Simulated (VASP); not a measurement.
# CsRe (F-43m) in VASP: notebook

The runs below take CsRe through relaxation of cell and atoms, with PBEsol.

All numbers are computed with VASP 6.6.1; they aren't measurements. Logs are shortened: lines on timing, memory, paths and dates and some standing lists are left out, and cuts for length are marked.

## 1. The crystal as given

The structure is cubic, space group F-43m (No. 216). Conventional cell: a = 6.845 Å, b = 6.845 Å, c = 6.845 Å, α = 90.00°, β = 90.00°, γ = 90.00°. Cs (site symmetry -43m) is surrounded by 4 Re at 2.96 Å. Re (site symmetry -43m) is surrounded by 4 Cs at 2.96 Å.

The cell was built by a generator and needn't be a form met in nature.

## 2. Relaxation of cell and atoms, PBEsol

INCAR

```
SYSTEM = CsRe
PREC = Accurate
ENCUT = 600
EDIFF = 1E-7
ISMEAR = -1
SIGMA = 0.05
LREAL = .FALSE.
LASPH = .TRUE.
NELM = 100
ALGO = Fast
ISIF = 3
LWAVE = .FALSE.
LCHARG = .FALSE.
GGA = PS
IBRION = 2
NSW = 40
EDIFFG = -0.01
PSTRESS = 0
```

KPOINTS

```
regular mesh
0
G
  7 7 7
  0 0 0
```

POSCAR

```
CsRe
1.0
    0.0000000000      3.4223023900      3.4223023900
    3.4223023900      0.0000000000      3.4223023900
    3.4223023900      3.4223023900      0.0000000000
Cs Re
1 1
Direct
    0.2500000000      0.2500000000      0.2500000000
    0.5000000000      0.5000000000      0.5000000000
```

Potentials or basis: VASP PAW PBE potentials, release 64 (Cs_sv, Re).

The run is started by

```sh
$ cat potpaw_PBE.64/Cs_sv/POTCAR potpaw_PBE.64/Re/POTCAR > POTCAR
$ mpirun -np 1 vasp_std > vasp.out
```

OUTCAR:

```text
SYSTEM = CsRe
   PREC = Accurate
   ENCUT = 600
   EDIFF = 1E-7
   ISMEAR = -1
   LREAL = .FALSE.
   LASPH = .TRUE.
   NELM = 100
   ISIF = 3
   GGA = PS
   IBRION = 2
   NSW = 40
   EDIFFG = -0.01
   PSTRESS = 0

 ion  position               nearest neighbor table
   1  0.250  0.250  0.250-   2 2.96   2 2.96   2 2.96   2 2.96
   2  0.500  0.500  0.500-   1 2.96   1 2.96   1 2.96   1 2.96

  LATTYP: Found a face centered cubic cell.
 ALAT       =     6.8446047800

  Lattice vectors:

 A1 = (   0.0000000000,   3.4223023900,   3.4223023900)
 A2 = (   3.4223023900,   0.0000000000,   3.4223023900)
 A3 = (   3.4223023900,   3.4223023900,   0.0000000000)

Analysis of symmetry for initial positions (statically):
=====================================================================
 Subroutine PRICEL returns:
 Original cell was already a primitive cell.

 Routine SETGRP: Setting up the symmetry group for a
 face centered cubic supercell.

 Subroutine GETGRP returns: Found 24 space group operations
 (whereof 24 operations were pure point group operations)
 out of a pool of 48 trial point group operations.

The static configuration has the point symmetry T_d .

Analysis of symmetry for dynamics (positions and initial velocities):
=====================================================================
 Subroutine PRICEL returns:
 Original cell was already a primitive cell.

 Routine SETGRP: Setting up the symmetry group for a
 face centered cubic supercell.

 Subroutine GETGRP returns: Found 24 space group operations
 (whereof 24 operations were pure point group operations)
 out of a pool of 48 trial point group operations.

The dynamic configuration has the point symmetry T_d .

 Subroutine INISYM returns: Found 24 space group operations
 (whereof 24 operations are pure point group operations),
 and found     1 'primitive' translations

----------------------------------------------------------------------------------------

                                     Primitive cell

  volume of cell :      80.1651

  direct lattice vectors                    reciprocal lattice vectors
     0.000000000  3.422302390  3.422302390    -0.146100474  0.146100474  0.146100474
     3.422302390  0.000000000  3.422302390     0.146100474 -0.146100474  0.146100474
     3.422302390  3.422302390  0.000000000     0.146100474  0.146100474 -0.146100474

  length of vectors
     4.839866454  4.839866454  4.839866454     0.253053443  0.253053443  0.253053443

  position of ions in fractional coordinates (direct lattice)
     0.250000000  0.250000000  0.250000000
     0.500000000  0.500000000  0.500000000

  ion indices of the primitive-cell ions
   primitive index   ion index
                 1           1
                 2           2

----------------------------------------------------------------------------------------

 KPOINTS: regular mesh

Automatic generation of k-mesh.
 Grid dimensions read from file:
 generate k-points for:    7    7    7

 Generating k-lattice:

  Cartesian coordinates                     Fractional coordinates (reciprocal lattice)
    -0.020871496  0.020871496  0.020871496     0.142857143  0.000000000  0.000000000
     0.020871496 -0.020871496  0.020871496     0.000000000  0.142857143  0.000000000
     0.020871496  0.020871496 -0.020871496     0.000000000  0.000000000  0.142857143

  Length of vectors
     0.036150492  0.036150492  0.036150492

  Shift w.r.t. Gamma in fractional coordinates (k-lattice)
     0.000000000  0.000000000  0.000000000

 Subroutine IBZKPT returns following result:
 ===========================================

 Found     20 irreducible k-points:

 Following reciprocal coordinates:
            Coordinates               Weight
  0.000000  0.000000  0.000000      1.000000
  0.142857  0.000000  0.000000      8.000000
  0.285714  0.000000  0.000000      8.000000
  0.428571  0.000000  0.000000      8.000000
  0.142857  0.142857  0.000000      6.000000
  0.285714  0.142857  0.000000     24.000000
[... 12 lines left out ...]
 -0.428571  0.428571  0.142857     24.000000
 -0.285714  0.428571  0.142857     24.000000
   k-points           NKPTS =     20   k-points in BZ     NKDIM =     20   number of bands    NBANDS=     12
   number of dos      NEDOS =    301   number of ions     NIONS =      2
   total plane-waves  NPLWV =  64000
   dimension x,y,z NGX =    40 NGY =   40 NGZ =   40
   dimension x,y,z NGXF=    80 NGYF=   80 NGZF=   80
   ions per type =               1   1
   NGX,Y,Z   is equivalent  to a cutoff of  13.74, 13.74, 13.74 a.u.
   NGXF,Y,Z  is equivalent  to a cutoff of  27.48, 27.48, 27.48 a.u.
 SYSTEM =  CsRe
   PREC   = accura    normal or accurate (medium, high low for compatibility)
   ISTART =      0    job   : 0-new  1-cont  2-samecut
   ICHARG =      2    charge: 1-file 2-atom 10-const
   ISPIN  =      1    spin polarized calculation?
   LNONCOLLINEAR =      F non collinear calculations
   LSORBIT =      F    spin-orbit coupling
   LASPH  =      T    aspherical Exc in radial PAW
   ENCUT  =  600.0 eV  44.10 Ry    6.64 a.u.   9.67  9.67  9.67*2*pi/ulx,y,z
   NELM   =    100;   NELMIN=  2; NELMDL= -5     # of ELM steps
   EDIFF  = 0.1E-06   stopping-criterion for ELM
   LREAL  =      F    real-space projection
   EDIFFG = -.1E-01   stopping-criterion for IOM
   NSW    =     40    number of steps for IOM
   IBRION =      2    ionic relax: 0-MD 1-quasi-New 2-CG
   NFREE  =      1    steps in history (QN), initial steepest desc. (CG)
   ISIF   =      3    stress and relaxation
   ISYM   =      2    0-nonsym 1-usesym 2-fastsym
   POTIM  = 0.5000    time-step for ionic-motion
   TEBEG  =    0.0;   TEEND  =   0.0 temperature during run
   PSTRESS=    0.0 pullay stress
   NELECT =      16.0000    total number of electrons
   NUPDOWN=      -1.0000    fix difference up-down
   EMIN   =  10.00;   EMAX   =-10.00  energy-range for DOS
   EFERMI =   0.00;   METHOD = LEGACY
   ISMEAR =    -1;   SIGMA  =   0.05  broadening in eV -4-tet -1-fermi 0-gaus
   EFERMI_NEDOS =   21; number of points for ismear=-14 and -15
   IALGO  =     68    algorithm
   IMIX   =      4    mixing-type and parameters
     AMIX     =   0.40;   BMIX     =  1.00
     AMIX_MAG =   1.60;   BMIX_MAG =  1.00
  volume/ion in A,a.u.               =      40.08       270.49
  Fermi-wavevector in a.u.,A,eV,Ry     =   0.956724  1.807945 12.453683  0.915320
  Thomas-Fermi vector in A             =   2.085677
   LORBIT       =      0    0 simple, 1 ext, 2 COOP (PROOUT), +10 PAW based schemes
   GGA     = PS    functional components
   LHFCALC =     F    Hartree Fock is set to
   AEXX    =    0.0000 exact exchange contribution
   IVDW    =     0    specifies the selected vdW correction
   LEPSILON=     F    determine dielectric tensor
   LRPA    =     F    only Hartree local field effects (RPA)
 conjugate gradient relaxation of ions
 non-spin polarized calculation
 RMM-DIIS sequential band-by-band and
  energy-cutoff  :      600.00
  volume of cell :       80.17
 maximum number of plane-waves:      2698
   NGX = 19   NGY = 19   NGZ = 19

--------------------------------------- Ionic step        1  -------------------------------------------

 number of electron      16.0000000 magnetization

 Free energy of the ion-electron system (eV)
  ---------------------------------------------------
  ext. energy  EPLUGINS =         0.00000000
  ---------------------------------------------------
  free energy    TOTEN  =        -5.64353052 eV

  energy without entropy =       -5.58133782  energy(sigma->0) =       -5.61243417

------------------------ aborting loop because EDIFF is reached ----------------------------------------

  FORCE on cell =-STRESS in cart. coord.  units (eV):
  Direction    XX          YY          ZZ          XY          YZ          ZX
  --------------------------------------------------------------------------------------
  -------------------------------------------------------------------------------------
  Total       -1.4731805     -1.4731805     -1.4731805      0.0000000      0.0000000      0.0000000
  in kB      -29.4429558    -29.4429558    -29.4429558      0.0000000      0.0000000      0.0000000
  external PRESSURE =     -29.4429558 kB  Pullay stress =       0.0000000 kB
[... 93 lines left out ...]
  energy  without entropy=       -5.6343239185  energy(sigma->0) =       -5.65835451

--------------------------------------- Ionic step        4  -------------------------------------------

 number of electron      15.9999999 magnetization

 E-fermi :   2.4376     XC(G=0):  -9.5770

 val. band max:        2.4296029632   @ k =  -0.2857   0.2857   0.0000
 cond. band min:       2.4555804398   @ k =   0.2857   0.2857   0.0000
 fundamental gap:      0.0259774766
 Fermi energy:         2.4375672148

 k-point     1 :       0.0000    0.0000    0.0000
  band No.  band energies     occupation
      1     -19.9952      2.00000
      2      -6.9798      2.00000
      3      -6.9798      2.00000
      4      -6.9798      2.00000
      5      -0.0056      2.00000
      6       1.3853      2.00000
      7       1.3853      2.00000
      8       3.2111      0.00000
      9       3.2211      0.00000
     10       3.2217      0.00000
     11       5.9178      0.00000
     12       5.9185      0.00000
[... 316 lines left out ...]
  energy  without entropy=       -5.8517063088  energy(sigma->0) =       -5.88391755

--------------------------------------- Ionic step        5  -------------------------------------------

 number of electron      15.9999999 magnetization

 E-fermi :   3.3297     XC(G=0): -10.0990

 val. band max:        3.3210030117   @ k =  -0.2857   0.2857   0.0000
 cond. band min:       3.3304296881   @ k =   0.4286   0.0000   0.0000
 fundamental gap:      0.0094266764
 Fermi energy:         3.3296642093

 k-point     1 :       0.0000    0.0000    0.0000
  band No.  band energies     occupation
      1     -19.5362      2.00000
      2      -6.5275      2.00000
      3      -6.5275      2.00000
      4      -6.5275      2.00000
      5       0.8411      2.00000
      6       1.9348      2.00000
      7       1.9348      2.00000
      8       4.2527      0.00000
      9       4.2534      0.00000
     10       4.2542      0.00000
     11       6.8495      0.00000
     12       6.8495      0.00000
[... 388 lines left out ...]
  energy  without entropy=       -5.8860598742  energy(sigma->0) =       -5.91933555

--------------------------------------- Ionic step        8  -------------------------------------------

 number of electron      15.9999999 magnetization

 Free energy of the ion-electron system (eV)
  ---------------------------------------------------
  ext. energy  EPLUGINS =         0.00000000
  ---------------------------------------------------
  free energy    TOTEN  =        -5.95265084 eV

  energy without entropy =       -5.88616963  energy(sigma->0) =       -5.91941023

 E-fermi :   3.0652     XC(G=0):  -9.9545

 val. band max:        3.0609320655   @ k =  -0.2857   0.2857   0.0000
 cond. band min:       3.0825003855   @ k =  -0.4286   0.1429   0.0000
 fundamental gap:      0.0215683200
 Fermi energy:         3.0651736717

 k-point     1 :       0.0000    0.0000    0.0000
  band No.  band energies     occupation
      1     -19.6662      2.00000
      2      -6.6573      2.00000
      3      -6.6573      2.00000
      4      -6.6573      2.00000
      5       0.5940      2.00000
      6       1.7738      2.00000
      7       1.7738      2.00000
      8       3.9386      0.00000
      9       3.9386      0.00000
     10       3.9386      0.00000
     11       6.5655      0.00000
     12       6.5655      0.00000
[... 312 lines left out ...]
  FREE ENERGIE OF THE ION-ELECTRON SYSTEM (eV)
  ---------------------------------------------------
  free  energy   TOTEN  =        -5.9526508433 eV

  energy  without entropy=       -5.8861696255  energy(sigma->0) =       -5.91941023

 reached required accuracy - stopping structural energy minimisation
```

Wall time 5.8 min (1 thread of Intel Xeon Platinum 8488C (Sapphire Rapids), shared host); peak memory 0.28 GiB.

What came out:

| Item | Value |
| --- | --- |
| Free energy | -5.9527 eV |
| Relaxed volume | 30.22 Å³/atom |
| Relaxed cell | a = 4.405 Å, b = 4.405 Å, c = 4.405 Å, α = 60.00°, β = 60.00°, γ = 60.00° |
| Space group after relaxing (to 0.05 Å) | F-43m (No. 216) |
| Energy gained by relaxing | 154.6 meV/atom |
| Ionic steps | 8 |
| Pressure after relaxing | 0.0 GPa |
| Band gap on the k mesh | none (metal or under the smearing width) |

Step by step:
```tsv
step	energy change (eV)	largest force (eV/Å)	pressure (GPa)	volume (Å³)
1	0.0000	0.0000	-2.94	80.17
2	-0.1623	0.0000	-3.22	71.92
3	-0.0389	0.0000	12.12	50.61
4	-0.2726	0.0000	-2.09	65.58
5	-0.3037	0.0000	0.99	58.59
6	-0.3091	0.0000	-0.09	60.62
7	-0.3091	0.0000	0.08	60.26
8	-0.3091	0.0000	-0.01	60.44
```

Final structure:
```xyz
2
Lattice="0.0000 3.1149 3.1149 3.1149 0.0000 3.1149 3.1149 3.1149 0.0000" Properties=species:S:1:pos:R:3 pbc="T T T"
Cs    1.5574    1.5574    1.5574
Re    3.1149    3.1149    3.1149
```

Caveat: the volume moved by over 15 % at a fixed basis, so the end points are rough; the PAW data sets were made with another functional, which shifts forces and pressure a little. Spin-orbit coupling is left out, which matters for the levels of Cs, Re.

## 3. Relaxation of cell and atoms, PBEsol, target pressure 2 GPa, at which the enthalpy is minimised

INCAR: that of step 2 with these lines changed.

```diff
@@ -17,2 +17,2 @@
 EDIFFG = -0.01
-PSTRESS = 0
+PSTRESS = 20
```

KPOINTS is that of step 2.

POSCAR is that of step 2.

Potentials or basis: VASP PAW PBE potentials, release 64 (Cs_sv, Re).

The run is started by

```sh
$ cat potpaw_PBE.64/Cs_sv/POTCAR potpaw_PBE.64/Re/POTCAR > POTCAR
$ mpirun -np 1 vasp_std > vasp.out
```

OUTCAR:

```text
SYSTEM = CsRe
   PREC = Accurate
   ENCUT = 600
   EDIFF = 1E-7
   ISMEAR = -1
   LREAL = .FALSE.
   LASPH = .TRUE.
   NELM = 100
   ISIF = 3
   GGA = PS
   IBRION = 2
   NSW = 40
   EDIFFG = -0.01
   PSTRESS = 20

 ion  position               nearest neighbor table
   1  0.250  0.250  0.250-   2 2.96   2 2.96   2 2.96   2 2.96
   2  0.500  0.500  0.500-   1 2.96   1 2.96   1 2.96   1 2.96

  LATTYP: Found a face centered cubic cell.
 ALAT       =     6.8446047800

  Lattice vectors:

 A1 = (   0.0000000000,   3.4223023900,   3.4223023900)
 A2 = (   3.4223023900,   0.0000000000,   3.4223023900)
 A3 = (   3.4223023900,   3.4223023900,   0.0000000000)

Analysis of symmetry for initial positions (statically):
=====================================================================
 Subroutine PRICEL returns:
 Original cell was already a primitive cell.

[... 293 lines left out ...]
      3      -6.8903      2.00000
      4      -6.8903      2.00000
      5       0.1589      2.00000
      6       1.4922      2.00000
      7       1.4922      2.00000
      8       3.3980      0.00000
      9       3.3984      0.00000
     10       3.4065      0.00000
     11       6.0930      0.00000
     12       6.1003      0.00000
[... 396 lines left out ...]
--------------------------------------- Ionic step        7  -------------------------------------------

 number of electron      16.0000000 magnetization

 Free energy of the ion-electron system (eV)
  ---------------------------------------------------
  ext. energy  EPLUGINS =         0.00000000
  ---------------------------------------------------
  free energy    TOTEN  =        -5.93528442 eV

  energy without entropy =       -5.87275573  energy(sigma->0) =       -5.90402008

 E-fermi :   3.5266     XC(G=0): -10.2062

 val. band max:        3.5142573666   @ k =  -0.2857   0.2857   0.0000
 cond. band min:       3.5308900065   @ k =  -0.4286   0.1429   0.0000
 fundamental gap:      0.0166326399
 Fermi energy:         3.5266460502

 k-point     1 :       0.0000    0.0000    0.0000
  band No.  band energies     occupation
      1     -19.4369      2.00000
      2      -6.4284      2.00000
      3      -6.4284      2.00000
      4      -6.4284      2.00000
      5       1.0293      2.00000
      6       2.0537      2.00000
      7       2.0537      2.00000
      8       4.4842      0.00000
      9       4.4842      0.00000
     10       4.4842      0.00000
     11       7.0605      0.00000
     12       7.0605      0.00000
[... 316 lines left out ...]
  energy  without entropy=       -5.8727557307  energy(sigma->0) =       -5.90402008

  enthalpy is  TOTEN    =        -5.2204333336 eV   P V=        0.7148510884

 reached required accuracy - stopping structural energy minimisation
```

OSZICAR:

```text
N       E                     dE             d eps       ncg     rms          rms(c)
DAV:   1     0.816592518359E+02    0.81659E+02   -0.72195E+03   796   0.133E+03
DAV:   2    -0.172179985465E+00   -0.81831E+02   -0.77411E+02   868   0.226E+02
DAV:   3    -0.573170819977E+01   -0.55595E+01   -0.52946E+01   776   0.693E+01
[... 119 lines left out ...]
RMM:   6    -0.593528246890E+01   -0.14428E-04   -0.14270E-04   668   0.679E-02    0.687E-03
RMM:   7    -0.593528437758E+01   -0.19087E-05   -0.25804E-05   650   0.297E-02    0.412E-03
RMM:   8    -0.593528438020E+01   -0.26216E-08   -0.30826E-06   497   0.241E-02    0.150E-03
RMM:   9    -0.593528440941E+01   -0.29206E-07   -0.10155E-06   449   0.195E-02    0.281E-03
RMM:  10    -0.593528442201E+01   -0.12600E-07   -0.18865E-07   368   0.277E-02
   7 F= -.52204333E+01 E0= -.51891690E+01  d E =-.577604E+00
```

CONTCAR:

```text
CsRe
   1.00000000000000
     0.0000000000000000    3.0592999383178872    3.0592999383178872
     3.0592999383178872    0.0000000000000000    3.0592999383178872
     3.0592999383178872    3.0592999383178872    0.0000000000000000
  Cs              Re
     1     1
Direct
     0.2500000000000000    0.2500000000000000    0.2500000000000000
     0.5000000000000000    0.5000000000000000    0.5000000000000000

  0.00000000E+00  0.00000000E+00  0.00000000E+00
  0.00000000E+00  0.00000000E+00  0.00000000E+00
```

Wall time 5.2 min (1 thread of Intel Xeon Platinum 8488C (Sapphire Rapids), shared host); peak memory 0.29 GiB.

What came out:

```yaml
Free_energy: -5.9353 eV
Relaxed_volume: 28.63 Å³/atom
Relaxed_cell: a = 4.327 Å, b = 4.327 Å, c = 4.327 Å, α = 60.00°, β = 60.00°, γ = 60.00°
Space_group_after_relaxing_to_0.05_Å: F-43m (No. 216)
Energy_change_on_relaxing_the_enthalpy_is_what_falls: -145.9 meV/atom
Ionic_steps: 7
Pressure_after_relaxing: 1.9 GPa
Band_gap_on_the_k_mesh: none (metal or under the smearing width)
```

Step by step:
```csv
step,energy change (eV),largest force (eV/Å),pressure (GPa),volume (Å³)
1,0.0000,0.0000,-2.94,80.17
2,-0.2575,0.0000,-2.39,66.65
3,3.8019,0.0000,102.91,36.81
4,-0.2902,0.0000,-1.60,64.06
5,-0.2636,0.0000,3.56,55.60
6,-0.2979,0.0000,1.49,57.84
7,-0.2918,0.0000,1.94,57.27
```

Final structure:
```xyz
2
Lattice="0.0000 3.0593 3.0593 3.0593 0.0000 3.0593 3.0593 3.0593 0.0000" Properties=species:S:1:pos:R:3 pbc="T T T"
Cs    1.5296    1.5296    1.5296
Re    3.0593    3.0593    3.0593
```

Caveat: the cell is relaxed towards a set pressure, so the enthalpy falls and the energy may rise; the volume moved by over 15 % at a fixed basis, so the end points are rough; the PAW data sets were made with another functional, which shifts forces and pressure a little.

(Continued in part 2 of 2.)
